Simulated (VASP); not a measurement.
## VASP 6.6.1 run: SrHfO3

INCAR

```
LCHARG = .FALSE.
LASPH = .TRUE.
SIGMA = 0.01
PREC = Accurate
LWAVE = .FALSE.
NBANDS = 27
ISIF = 2
LREAL = .FALSE.
IBRION = -1
ISMEAR = 0
ENCUT = 600
NSW = 0
EDIFF = 1E-7
NELM = 120
GGA = CA
```

KPOINTS

```
KPOINTS created by Atomic Simulation Environment
0
Gamma
6 6 6
0 0 0
```

POSCAR

```
Sr Hf O
 1.0000000000000000
     4.1180616827296888    0.0000000000000000    0.0000000000000000
     0.0000000000000000    4.1180616827296888    0.0000000000000000
     0.0000000000000000    0.0000000000000000    4.1180616827296888
 Sr  Hf  O
   1   1   3
Cartesian
 -0.0000000000000000  0.0000000000000000  0.0000000000000000
  2.0590308413648448  2.0590308413648448  2.0590308413648448
  2.0590308413648448  2.0590308413648448 -0.0000000000000000
  2.0590308413648448 -0.0000000000000000  2.0590308413648448
  0.0000000000000000  2.0590308413648448  2.0590308413648448
```

The recommended LDA PAW datasets give the neutral cell 38 valence electrons.

Command

```
mpirun -np 1 vasp_std
```

Question: How does this run end, and what does it give?

Answer: It converged. Results: gap between bands v and c on the k mesh 3.58 eV; least direct gap on the k mesh 3.88 eV; pressure -7.3 GPa. Band v is the last that the valence electrons fill when counted band by band, and c is the next.

OSZICAR

```
N       E                     dE             d eps       ncg     rms          rms(c)
DAV:   1     0.224396743981E+03    0.22440E+03   -0.23134E+04  1080   0.155E+03
DAV:   2    -0.409610574573E+02   -0.26536E+03   -0.25693E+03  1306   0.348E+02
DAV:   3    -0.535484714217E+02   -0.12587E+02   -0.12532E+02  1444   0.685E+01
DAV:   4    -0.538967465063E+02   -0.34828E+00   -0.34784E+00  1693   0.894E+00
DAV:   5    -0.539003384561E+02   -0.35919E-02   -0.35917E-02  1344   0.854E-01    0.672E+01
DAV:   6    -0.474841256800E+02    0.64162E+01   -0.31752E+01  1219   0.304E+01    0.570E+01
DAV:   7    -0.472325715281E+02    0.25155E+00   -0.19299E+00  1349   0.865E+00    0.340E+01
DAV:   8    -0.471649144016E+02    0.67657E-01   -0.22949E-01  1390   0.387E+00    0.676E+00
DAV:   9    -0.471545219405E+02    0.10392E-01   -0.58535E-02  1358   0.154E+00    0.219E+00
DAV:  10    -0.471540301061E+02    0.49183E-03   -0.46812E-03  1512   0.404E-01    0.167E-01
DAV:  11    -0.471540414155E+02   -0.11309E-04   -0.28248E-04  1396   0.107E-01    0.281E-01
DAV:  12    -0.471540281973E+02    0.13218E-04   -0.95452E-05  1602   0.687E-02    0.386E-02
DAV:  13    -0.471540289529E+02   -0.75567E-06   -0.10475E-05  1408   0.189E-02    0.147E-02
DAV:  14    -0.471540289717E+02   -0.18782E-07   -0.11775E-06  1483   0.764E-03    0.180E-02
DAV:  15    -0.471540289714E+02    0.34879E-09   -0.22618E-07  1333   0.279E-03
   1 F= -.47154029E+02 E0= -.47154029E+02  d E =-.444835E-39
```

On sound settings LDA gives a gap of 3.58 eV on its mesh and a pressure of -7.1 GPa for the intended cell.

Run time: the VASP run behind this (5 atoms in its input) needed 47 s of wall time on one MPI rank of Intel Xeon Platinum 8488C. The host was shared with other jobs.
